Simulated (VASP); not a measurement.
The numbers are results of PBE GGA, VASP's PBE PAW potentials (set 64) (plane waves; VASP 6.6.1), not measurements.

The input files of a VASP run:

File POSCAR:
```
Ca
1.0
  0.0000000000   2.8517310000   2.7956580000
  2.8017530000   0.0000000000   2.7956580000
  2.8017530000   2.8517310000   0.0000000000
Ca
1
Cartesian
  0.0000000000   0.0000000000   0.0000000000
```

**INCAR**
```
SYSTEM  =  Ca
PREC  =  Accurate; ENCUT  =  400; LREAL  =  .False.
LASPH  =  .True.
EDIFF  =  1E-6; NELM  =  100; ALGO  =  Normal
ISMEAR  =  1; SIGMA  =  0.1
GGA  =  PE
ISIF  =  2
LWAVE  =  .False.; LCHARG  =  .False.
```

File KPOINTS:
```
kpoints
0
Gamma
10 10 10
0 0 0
```

POTCAR, in this order: Ca_sv (PBE.64 set). Program: vasp_std.

Q: Predict the energy per atom (σ→0), band gap (on the k-mesh).

A: 
```
Quantity                                                    Result
------------------------  ----------------------------------------
energy per atom (σ→0)                               -1.925 eV/atom
band gap (on the k-mesh)  none (metal, semimetal or under 0.01 eV)
```

OSZICAR:
```
...
DAV:   4    -0.193073656131E+01   -0.34681E-01   -0.34665E-01  4589   0.428E+00
DAV:   5    -0.193124963136E+01   -0.51307E-03   -0.51256E-03  5009   0.344E-01    0.226E+00
DAV:   6    -0.192618062392E+01    0.50690E-02   -0.10948E-02  4244   0.131E+00    0.138E+00
DAV:   7    -0.192522327628E+01    0.95735E-03   -0.16434E-02  4081   0.176E+00    0.102E-01
DAV:   8    -0.192483322433E+01    0.39005E-03   -0.20435E-03  4018   0.472E-01    0.208E-02
DAV:   9    -0.192484781721E+01   -0.14593E-04   -0.13175E-04  4736   0.861E-02    0.562E-03
DAV:  10    -0.192484789617E+01   -0.78953E-07   -0.85749E-06  4457   0.328E-02
   1 F= -.19248479E+01 E0= -.19250197E+01  d E =0.515498E-03
```

The crystal is fcc Ca with its cell strained to face-centred orthorhombic (Fmmm). The cell was not relaxed at this level.
